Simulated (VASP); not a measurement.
# A VASP study of KTi2 (vdW-DF-cx): structure first, properties next

Wanted: the relaxed cell of KTi2 and its properties. The steps: rough relaxation of the start cell, relaxing cell and atoms (vdW-DF-cx), second relaxation, single point with fields (vdW-DF-cx), bands along the symmetry lines (vdW-DF-cx), total and projected DOS (vdW-DF-cx) and elastic tensor by finite strains (vdW-DF-cx). The cell is invented: other elements were put on sites of a known structure type. It may not be a known or stable phase.

Main program and level: VASP 6.6.1; vdW-DF-cx; plane waves and PAW (K_sv, Ti_sv); invented cell.

### 1. The starting structure

Before any relaxation, the start is as follows. Symmetry: P6/mmm, No. 191, hexagonal system. The conventional cell has a = 4.021 Å, b = 4.021 Å, c = 4.252 Å, α = 90.00°, β = 90.00°, γ = 120.00°. K has 12 Ti at 3.15 Å nearest. Nearest to Ti lie 3 Ti at 2.32 Å and 6 K at 3.15 Å. Farther neighbours are not listed.

### 2. Rough relaxation of the start cell

The start is only an estimate, so a cheap relaxation brings it near a minimum before any careful run. vdW-DF-cx takes its exchange from the same plasmon model as its correlation. LUSE_VDW switches on a nonlocal correlation term for dispersion.

The input, INCAR:

```
SYSTEM = KTi2
PREC = Normal
ENCUT = 400
EDIFF = 1E-05
NELM = 60
ISMEAR = 0
SIGMA = 0.05
LREAL = .FALSE.
ALGO = Fast
GGA = CX
AGGAC = 0
LUSE_VDW = .TRUE.
LASPH = .TRUE.
NBANDS = 22
LORBIT = 11
LWAVE = .FALSE.
LCHARG = .FALSE.
IBRION = 2
NSW = 40
ISIF = 3
EDIFFG = -0.04
```

The input, POSCAR:

```
KTi2
1.0
    4.0211436300      0.0000000000      0.0000000000
   -2.0105718100      3.4824125300      0.0000000000
    0.0000000000      0.0000000000      4.2518664500
K Ti
1 2
Direct
    0.0000000000      0.0000000000      0.0000000000
    0.3333333300      0.6666666700      0.5000000000
    0.6666666700      0.3333333300      0.5000000000
```

The input, KPOINTS:

```
Automatic mesh
0
Gamma
5 5 4
0 0 0
```

PAW data sets: K_sv and Ti_sv (PBE family, release 64).

Started as:

```console
mpirun -np 1 vasp_std
```

Log:

```text
[banner, memory and clock lines left out]
running    1 mpi-ranks, on    1 nodes
 distrk:  each k-point on    1 cores,    1 groups
 distr:  one band on    1 cores,    1 groups

 POSCAR found type information on POSCAR K Ti
 POSCAR found :  2 types and       3 ions
|                                                                             |
|               ----> ADVICE to this user running VASP <----                  |
|                                                                             |
|     You have switched on vdW-DFT.                                           |
|     This routine was written and supplied by Jiri Klimes. We recommend      |
|     that you carefully read and cite the following publications:            |
|       J. Klimes, D.R. Bowler, A. Michelides                                 |
|          J. Phys.: Cond Matt. 22 022201 (2010)                              |
|       J. Klimes, D.R. Bowler, A. Michelides                                 |
|          Phys. Rev. B. 83, 195131 (2011)                                    |
|     and references therein.                                                 |
|                                                                             |

|                                                                             |
|               ----> ADVICE to this user running VASP <----                  |
|                                                                             |
|     You enforced a specific xc type in the INCAR file but a different       |
|     [... a line on the potential file left out ...]
|     I HOPE YOU KNOW WHAT YOU ARE DOING!                                     |
|                                                                             |

 LDA part: xc-table for (Slater+PW92), standard interpolation
 POSCAR, INCAR and KPOINTS ok, starting setup
 FFT: planning ... GRIDC
 FFT: planning ... GRID_SOFT
 FFT: planning ... GRID
 WAVECAR not read
 entering main loop
       N       E                     dE             d eps       ncg     rms          rms(c)
DAV:   1     0.362691647013E+03    0.36269E+03   -0.14746E+04   660   0.146E+03
DAV:   2     0.332702466172E+02   -0.32942E+03   -0.32100E+03   690   0.457E+02
DAV:   3     0.544063482462E+00   -0.32726E+02   -0.30926E+02  1184   0.129E+02
DAV:   4    -0.289674329030E+01   -0.34408E+01   -0.32148E+01   900   0.335E+01
DAV:   5    -0.309283782763E+01   -0.19609E+00   -0.19579E+00  1026   0.717E+00    0.156E+01
RMM:   6    -0.265630747638E+01    0.43653E+00   -0.17234E+00   710   0.118E+01    0.726E+00
RMM:   7    -0.267373857010E+01   -0.17431E-01   -0.37210E-01   779   0.416E+00    0.543E+00
RMM:   8    -0.270200882510E+01   -0.28270E-01   -0.21217E-01   818   0.314E+00    0.181E+00
RMM:   9    -0.270559106437E+01   -0.35822E-02   -0.62457E-02   810   0.204E+00    0.383E-01
RMM:  10    -0.270831311432E+01   -0.27220E-02   -0.27760E-02   898   0.113E+00    0.341E-01
RMM:  11    -0.270865453374E+01   -0.34142E-03   -0.10152E-02   859   0.704E-01    0.103E-01
RMM:  12    -0.270914074620E+01   -0.48621E-03   -0.54830E-03   943   0.406E-01    0.685E-02
RMM:  13    -0.270947136332E+01   -0.33062E-03   -0.35289E-03   911   0.249E-01    0.480E-02
RMM:  14    -0.270969760680E+01   -0.22624E-03   -0.23622E-03   833   0.189E-01    0.951E-02
RMM:  15    -0.270983691294E+01   -0.13931E-03   -0.16639E-03   747   0.145E-01    0.926E-02
RMM:  16    -0.270994571746E+01   -0.10880E-03   -0.13396E-03   710   0.123E-01    0.811E-02
RMM:  17    -0.271001779499E+01   -0.72078E-04   -0.91736E-04   711   0.116E-01    0.528E-02
RMM:  18    -0.271009077748E+01   -0.72982E-04   -0.83154E-04   611   0.911E-02    0.581E-02
RMM:  19    -0.271014188641E+01   -0.51109E-04   -0.60210E-04   564   0.804E-02    0.623E-02
RMM:  20    -0.271018904615E+01   -0.47160E-04   -0.57482E-04   576   0.759E-02    0.566E-02
RMM:  21    -0.271022364093E+01   -0.34595E-04   -0.42504E-04   503   0.676E-02    0.586E-02
RMM:  22    -0.271025702954E+01   -0.33389E-04   -0.42041E-04   540   0.658E-02    0.518E-02
RMM:  23    -0.271028084473E+01   -0.23815E-04   -0.32298E-04   537   0.657E-02    0.509E-02
RMM:  24    -0.271030551748E+01   -0.24673E-04   -0.31528E-04   543   0.650E-02    0.404E-02
RMM:  25    -0.271032514952E+01   -0.19632E-04   -0.24090E-04   491   0.569E-02    0.471E-02
RMM:  26    -0.271034484100E+01   -0.19691E-04   -0.23934E-04   446   0.525E-02    0.287E-02
RMM:  27    -0.271036015725E+01   -0.15316E-04   -0.19379E-04   400   0.461E-02    0.331E-02
RMM:  28    -0.271037565073E+01   -0.15493E-04   -0.19335E-04   378   0.423E-02    0.244E-02
RMM:  29    -0.271038829598E+01   -0.12645E-04   -0.16202E-04   346   0.397E-02    0.338E-02
RMM:  30    -0.271040114604E+01   -0.12850E-04   -0.16254E-04   330   0.379E-02    0.266E-02
RMM:  31    -0.271041182253E+01   -0.10676E-04   -0.13872E-04   303   0.366E-02    0.350E-02
RMM:  32    -0.271042273193E+01   -0.10909E-04   -0.14010E-04   302   0.361E-02    0.285E-02
RMM:  33    -0.271043182776E+01   -0.90958E-05   -0.12068E-04   307   0.352E-02    0.361E-02
RMM:  34    -0.271044125589E+01   -0.94281E-05   -0.12156E-04   304   0.335E-02    0.305E-02
RMM:  35    -0.271044906838E+01   -0.78125E-05   -0.10378E-04   284   0.324E-02    0.375E-02
RMM:  36    -0.271045731672E+01   -0.82483E-05   -0.10738E-04   299   0.317E-02    0.325E-02
RMM:  37    -0.271046431209E+01   -0.69954E-05   -0.92494E-05   287   0.304E-02
   1 F= -.27104643E+01 E0= -.27063549E+01  d E =-.271046E+01
 curvature:   0.00 expect dE= 0.000E+00 dE for cont linesearch  0.000E+00
 trial: gam= 0.00000 g(F)=  0.562E-43 g(S)=  0.212E+01 ort = 0.000E+00 (trialstep = 0.100E+01)
 search vector abs. value=  0.212E+01
 bond charge predicted
       N       E                     dE             d eps       ncg     rms          rms(c)
DAV:   1    -0.452121525672E+02   -0.42502E+02   -0.95232E+02  1116   0.362E+02    0.729E+01
RMM:   2     0.678500643327E+01    0.51997E+02   -0.18835E+02   747   0.132E+02    0.185E+01
RMM:   3     0.285620457071E+01   -0.39288E+01   -0.97173E+01   826   0.640E+01    0.135E+01
RMM:   4     0.144591744004E+01   -0.14103E+01   -0.24322E+01   840   0.277E+01    0.831E+00
RMM:   5     0.249929995459E+00   -0.11960E+01   -0.11515E+01   835   0.169E+01    0.609E+00
RMM:   6    -0.998653707383E+00   -0.12486E+01   -0.79340E+00   893   0.124E+01    0.386E+00
RMM:   7    -0.165317827394E+01   -0.65452E+00   -0.56380E+00   889   0.105E+01    0.114E+00
RMM:   8    -0.209640316738E+01   -0.44322E+00   -0.45890E+00   934   0.741E+00    0.139E+00
RMM:   9    -0.253981252382E+01   -0.44341E+00   -0.44078E+00   939   0.586E+00    0.306E+00
[...]
RMM:  24    -0.379301587150E+01   -0.60020E-02   -0.25357E-01   869   0.131E+00    0.528E+00
RMM:  25    -0.381748734736E+01   -0.24471E-01   -0.21827E-01   718   0.119E+00    0.563E+00
RMM:  26    -0.382817385324E+01   -0.10687E-01   -0.20827E-01   698   0.110E+00    0.539E+00
RMM:  27    -0.384277128882E+01   -0.14597E-01   -0.18128E-01   658   0.104E+00    0.564E+00
RMM:  28    -0.386047707039E+01   -0.17706E-01   -0.17563E-01   680   0.975E-01    0.554E+00
RMM:  29    -0.386990899974E+01   -0.94319E-02   -0.15359E-01   661   0.937E-01    0.571E+00
RMM:  30    -0.388602846999E+01   -0.16119E-01   -0.14915E-01   672   0.887E-01    0.565E+00
[...]
RMM:  49    -0.380385018259E+01    0.43287E-01   -0.81334E-02  1103   0.100E+00    0.727E+00
RMM:  50    -0.376424700758E+01    0.39603E-01   -0.12420E-01  1139   0.124E+00    0.589E+00
RMM:  51    -0.376339933314E+01    0.84767E-03   -0.77145E-02  1026   0.781E-01    0.548E+00
RMM:  52    -0.375980726088E+01    0.35921E-02   -0.80108E-02  1093   0.970E-01    0.596E+00
RMM:  53    -0.376256073656E+01   -0.27535E-02   -0.63225E-02  1010   0.767E-01    0.564E+00
RMM:  54    -0.376514671772E+01   -0.25860E-02   -0.54263E-02   923   0.652E-01    0.519E+00
RMM:  55    -0.376778077738E+01   -0.26341E-02   -0.35078E-02   887   0.513E-01    0.490E+00
RMM:  56    -0.377013928366E+01   -0.23585E-02   -0.25858E-02   767   0.434E-01    0.459E+00
RMM:  57    -0.377291978343E+01   -0.27805E-02   -0.30446E-02   945   0.579E-01    0.474E+00
RMM:  58    -0.377472929533E+01   -0.18095E-02   -0.19080E-02   656   0.363E-01    0.450E+00
RMM:  59    -0.377609578919E+01   -0.13665E-02   -0.14862E-02   616   0.320E-01    0.455E+00
RMM:  60    -0.377753960392E+01   -0.14438E-02   -0.12317E-02   646   0.315E-01
|                                                                             |
|           W    W    AA    RRRRR   N    N  II  N    N   GGGG   !!!           |
|           W    W   A  A   R    R  NN   N  II  NN   N  G    G  !!!           |
|           W    W  A    A  R    R  N N  N  II  N N  N  G       !!!           |
|           W WW W  AAAAAA  RRRRR   N  N N  II  N  N N  G  GGG   !            |
|           WW  WW  A    A  R   R   N   NN  II  N   NN  G    G                |
|           W    W  A    A  R    R  N    N  II  N    N   GGGG   !!!           |
|                                                                             |
|     The electronic self-consistency was not achieved in the given           |
|     number of steps (NELM). The forces and other quantities evaluated       |
|     might not be reliable so examine the results carefully. If you find     |
|     spurious results, we suggest increasing NELM, if you were close to      |
|     convergence or switching to a different ALGO or adjusting the           |
|     density mixing parameters otherwise.                                    |
|                                                                             |

   2 F= -.37775396E+01 E0= -.37741586E+01  d E =-.106708E+01
[...]
WARNING in EDDRMM: call to ZHEGV failed, returncode =   6  3     10
[... from here on, the cycles between the ionic steps are left out ...]
   3 F= -.38371294E+01 E0= -.38311828E+01  d E =-.112667E+01
[...]
WARNING in EDDRMM: call to ZHEGV failed, returncode =   6  3     11
   4 F= -.38314062E+01 E0= -.38246483E+01  d E =-.112094E+01
   5 F= -.38357138E+01 E0= -.38294345E+01  d E =-.112525E+01
   6 F= -.38560298E+01 E0= -.38484321E+01  d E =-.203161E-01
   7 F= -.39531597E+01 E0= -.39438856E+01  d E =-.117446E+00
[...]
WARNING in EDDRMM: call to ZHEGV failed, returncode =   8  4      9
   8 F= -.43092078E+01 E0= -.43009351E+01  d E =-.473494E+00
[...]
WARNING in EDDRMM: call to ZHEGV failed, returncode =   8  4     15
[...]
|     The electronic self-consistency was not achieved in the given           |
   9 F= -.51920302E+01 E0= -.51911282E+01  d E =-.135632E+01
[...]
|     The electronic self-consistency was not achieved in the given           |
  10 F= 0.94758159E+02 E0= 0.94760675E+02  d E =0.985939E+02
  11 F= 0.34527480E+02 E0= 0.34530562E+02  d E =0.383632E+02
[...]
WARNING in EDDRMM: call to ZHEGV failed, returncode =   8  4     16
[...]
WARNING in EDDRMM: call to ZHEGV failed, returncode =   6  3     12
  12 F= -.50589375E+01 E0= -.50535453E+01  d E =-.395864E+02
  13 F= -.52044850E+01 E0= -.52024078E+01  d E =-.397320E+02
  14 F= -.52197390E+01 E0= -.52186975E+01  d E =-.397472E+02
  15 F= -.52248025E+01 E0= -.52236335E+01  d E =-.397523E+02
  16 F= -.52273412E+01 E0= -.52260751E+01  d E =-.397548E+02
  17 F= -.52285682E+01 E0= -.52272476E+01  d E =-.397560E+02
  18 F= -.52291729E+01 E0= -.52278231E+01  d E =-.397567E+02
  19 F= -.52294739E+01 E0= -.52281106E+01  d E =-.397570E+02
  20 F= -.52296234E+01 E0= -.52282540E+01  d E =-.397571E+02
  21 F= -.52296977E+01 E0= -.52283245E+01  d E =-.397572E+02
  22 F= -.52297348E+01 E0= -.52283597E+01  d E =-.397572E+02
  23 F= -.52297535E+01 E0= -.52283774E+01  d E =-.397572E+02
  24 F= -.52297628E+01 E0= -.52283862E+01  d E =-.397572E+02
  25 F= -.52297675E+01 E0= -.52283907E+01  d E =-.397572E+02
  26 F= -.52297698E+01 E0= -.52283929E+01  d E =-.397572E+02
  27 F= -.52297710E+01 E0= -.52283940E+01  d E =-.397573E+02
  28 F= -.52297716E+01 E0= -.52283945E+01  d E =-.397573E+02
  29 F= -.52297719E+01 E0= -.52283948E+01  d E =-.397573E+02
  30 F= -.52311272E+01 E0= -.52296959E+01  d E =-.135533E-02
  31 F= -.52351281E+01 E0= -.52335378E+01  d E =-.535620E-02
  32 F= -.52428723E+01 E0= -.52410299E+01  d E =-.131004E-01
  33 F= -.52574080E+01 E0= -.52556074E+01  d E =-.276361E-01
[...]
WARNING in EDDRMM: call to ZHEGV failed, returncode =   8  4      6
  34 F= -.52799588E+01 E0= -.52785796E+01  d E =-.501869E-01
  35 F= -.52833632E+01 E0= -.52820786E+01  d E =-.535913E-01
 curvature:  -0.67 expect dE=-0.695E-02 dE for cont linesearch -0.672E-02
 ZBRENT: bracketing found
 ZBRENT: interpolating
 opt :   1.7582  next Energy=    -5.289835 (dE=-0.601E-01)
 bond charge predicted
       N       E                     dE             d eps       ncg     rms          rms(c)
DAV:   1    -0.538333742559E+01   -0.99982E-01   -0.41050E+00   660   0.223E+01    0.212E+00
RMM:   2    -0.530598609637E+01    0.77351E-01   -0.19340E-01   708   0.390E+00    0.961E-01
RMM:   3    -0.528766252344E+01    0.18324E-01   -0.63880E-02   770   0.180E+00    0.221E-01
RMM:   4    -0.528798659680E+01   -0.32407E-03   -0.17237E-02   817   0.895E-01    0.129E-01
RMM:   5    -0.528879630459E+01   -0.80971E-03   -0.87726E-03   894   0.448E-01    0.729E-02
RMM:   6    -0.528904544763E+01   -0.24914E-03   -0.27374E-03   868   0.268E-01    0.498E-02
RMM:   7    -0.528921208752E+01   -0.16664E-03   -0.16506E-03   870   0.178E-01    0.453E-02
RMM:   8    -0.528928942049E+01   -0.77333E-04   -0.85118E-04   709   0.124E-01    0.197E-02
RMM:   9    -0.528934240175E+01   -0.52981E-04   -0.58615E-04   649   0.984E-02    0.224E-02
RMM:  10    -0.528938064976E+01   -0.38248E-04   -0.41291E-04   579   0.802E-02    0.158E-02
WARNING in EDDRMM: call to ZHEGV failed, returncode =   6  3     10
RMM:  11    -0.528940523858E+01   -0.24589E-04   -0.28238E-04   584   0.709E-02    0.127E-02
RMM:  12    -0.528942631190E+01   -0.21073E-04   -0.22539E-04   507   0.587E-02    0.156E-02
RMM:  13    -0.528944198915E+01   -0.15677E-04   -0.16785E-04   469   0.506E-02    0.123E-02
RMM:  14    -0.528945402468E+01   -0.12036E-04   -0.12959E-04   458   0.443E-02    0.145E-02
RMM:  15    -0.528946448759E+01   -0.10463E-04   -0.10954E-04   410   0.390E-02    0.136E-02
RMM:  16    -0.528947148930E+01   -0.70017E-05   -0.80612E-05   427   0.355E-02
  36 F= -.52894715E+01 E0= -.52878549E+01  d E =-.596996E-01
 curvature:  -0.65 expect dE=-0.598E-04 dE for cont linesearch -0.514E-04
 trial: gam=-0.03608 g(F)=  0.538E-40 g(S)=  0.920E-04 ort = 0.210E-02 (trialstep = 0.371E+00)
 search vector abs. value=  0.131E-04
 reached required accuracy - stopping structural energy minimisation
```

Elapsed: 24 min, on 1 MPI rank of AMD EPYC 7R43, shared host; peak memory 0.24 GiB.

The logs omit lines about the potential files and the build; timing stands in the text.

[end of part 1 of 4]

[Lines on the potential files, build, host, timing and source positions are cut from VASP's logs without a mark.]

[Logs are printed without paths, hosts, clocks, repeated set-up lines and the standing remarks that a program may print on its own settings, such as how far it seeks lower states.]

[Hosts, paths, dates, database ids (printed as entryN), source tags and the programs' standing remarks are cut or masked in the printed files.]

[A measured line is paired with the nearest computed mode of its activity, which favours agreement.]

[In band tables of VASP the shares of atoms and orbitals are scaled to a sum of 1 inside the atoms' spheres.]
